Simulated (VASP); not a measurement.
Consider the following.

```
Li2Se
1.0
    0.00000     3.00000     3.00000
    3.00000     0.00000     3.00000
    3.00000     3.00000     0.00000
Li Se
2 1
Cartesian
  1.50000   1.50000   1.50000
  4.50000   4.50000   4.50000
  0.00000   0.00000   0.00000
```

These are PBE GGA, VASP's PBE PAW potentials (set 64) (plane waves; VASP) values and carry that method's errors. Settings: 520 eV cut-off, 8×8×8 Γ-centred mesh, Gaussian smearing of 0.010 eV, potentials Li_sv Se.

### Question
Give the direction-averaged independent-particle dielectric function (no local fields, no excitons; a broadening of 0.1 eV leaves a tail below the gap, and fine structure carries the noise of the k-mesh).

### Answer

| ħω (eV) | ε₁ | ε₂ |
|---|---|---|
| 0.00 | 4.76 | 0.00 |
| 0.30 | 4.77 | 0.01 |
| 0.70 | 4.82 | 0.01 |
| 1.10 | 4.89 | 0.02 |
| 1.50 | 5.01 | 0.04 |
| 1.90 | 5.18 | 0.05 |
| 2.30 | 5.41 | 0.07 |
| 2.70 | 5.75 | 0.10 |
| 3.10 | 6.27 | 0.18 |
| 3.50 | 6.75 | 0.52 |
| 3.90 | 8.25 | 1.34 |
| 4.30 | 9.03 | 1.78 |
| 4.70 | 9.54 | 4.37 |
| 5.10 | 9.40 | 6.99 |
| 5.40 | 7.20 | 9.05 |
| 5.80 | 6.81 | 10.01 |
| 6.20 | 3.33 | 6.53 |
| 6.60 | 1.97 | 10.90 |
| 7.00 | -4.50 | 7.53 |
| 7.40 | -4.56 | 5.82 |
| 7.80 | -1.46 | 3.23 |
| 8.20 | -1.35 | 4.27 |
| 8.60 | -2.31 | 4.25 |
| 9.00 | -2.08 | 3.10 |
| 9.40 | -2.23 | 2.38 |
| 9.80 | -1.92 | 1.64 |
| 10.20 | -1.57 | 1.75 |
| 10.50 | -1.11 | 1.03 |
| 10.90 | -0.92 | 1.01 |
| 11.30 | -1.03 | 1.01 |
| 11.70 | -0.81 | 0.92 |
| 12.10 | -0.88 | 0.61 |
| 12.50 | -0.48 | 0.36 |
| 12.90 | -0.14 | 0.46 |
| 13.30 | 0.03 | 0.49 |
| 13.70 | 0.01 | 0.64 |
| 14.10 | -0.09 | 0.45 |
| 14.50 | 0.22 | 0.56 |
| 14.90 | 0.08 | 0.69 |
| 15.30 | 0.18 | 0.76 |
ε₂ peaks at 5.9 eV (height 13.0), 6.8 eV (height 13.2), 8.5 eV (height 4.6); ε₁(0) averages 4.76, so the electronic refractive index below the gap tends to √4.76 = 2.18.

The compound is Li2Se in the antifluorite structure. The cell was not relaxed at this level.
